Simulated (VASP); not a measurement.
Bulk AlAs (zinc blende, no vacuum), strained in the (001) plane along one face diagonal of the cubic cell, with the other diagonal of that face held fixed; normal axis and ions relaxed with LDA. Gaps from LDA in VASP (PAW), over mesh and path in the strained cell's folded zone.

| strain (%) | gap (eV) |
|---|---|
| -1 | 1.257 |
| +1 | 1.213 |

### Question
Take the line through the two rows and predict the gap at -2 %.

### Answer
The slope is -0.022 eV per cent, which gives 1.235 + (-0.022)(-2) = 1.28 eV. The run gave 1.17 eV, -0.11 eV from the line, so the dependence isn't linear over this range; another valley or band may have taken over.

The compound is AlAs in the zinc blende structure.
